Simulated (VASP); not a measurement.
Computed with PBEsol GGA, VASP's PBE PAW potentials (set 64) (plane waves; VASP).

Gaps are without spin-orbit coupling.

```json
{
 "volume_per_atom": "14.25 Å³/atom",
 "band gap (over mesh and band path)": "2.52 eV",
 "smallest direct gap (over mesh and band path)": "2.52 eV"
}
```

Question: Which relaxed crystal gives these values?
(A) BP, F-43m (216)
(B) VBiO4, I4_1/amd (141)
(C) GaSe, P6_3/mmc (194)
(D) CdTe, F-43m (216)

Answer: B, VBiO4, I4_1/amd (141)
